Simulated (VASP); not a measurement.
```yaml
crystal:
  lattice:
    - [0.00000, 2.99236, 2.99236]
    - [2.99236, 0.00000, 2.99236]
    - [2.99236, 2.99236, 0.00000]
  atoms:
    - { symbol: Cu, position: [0.00000, 0.00000, 0.00000] }
    - { symbol: I, position: [0.25000, 0.25000, 0.25000] }
```

Level of theory: r2SCAN+rVV10, VASP's PBE PAW potentials (set 64) (plane waves; VASP). Numerical set-up: 520 eV cut-off, 9×9×9 Γ-centred mesh, tetrahedra with Blöchl corrections, potentials Cu I.

Unless said otherwise, spin-orbit coupling is left out, though it shifts the bands of the heavy elements here.

**Question.** Tabulate the total density of states (states/eV per cell) against energy (eV; zero at the valence-band maximum or, without a gap, the Fermi level).

**Answer.** 
| E (eV) | DOS (states/eV) |
|---|---|
| -9.96 | 0.00 |
| -9.36 | 0.00 |
| -8.76 | 0.00 |
| -8.04 | 0.00 |
| -7.44 | 0.00 |
| -6.84 | 0.00 |
| -6.12 | 0.00 |
| -5.52 | 2.64 |
| -4.92 | 1.07 |
| -4.32 | 2.48 |
| -3.72 | 0.00 |
| -3.00 | 0.00 |
| -2.40 | 0.00 |
| -1.80 | 6.04 |
| -1.08 | 3.78 |
| -0.48 | 1.20 |
| 0.12 | 0.00 |
| 0.72 | 0.00 |
| 1.32 | 0.00 |
| 2.04 | 0.02 |
| 2.64 | 0.15 |
| 3.24 | 1.35 |
| 3.96 | 1.57 |
| 4.56 | 0.80 |
| 5.16 | 2.22 |
The values are taken at single energies, so narrow peaks between the rows are missed, and summing the rows doesn't give the number of electrons.

Within 2 eV below the valence-band maximum the largest weight inside VASP's projection spheres is Cu d.

The compound is CuI in the zinc blende structure. It was relaxed first.
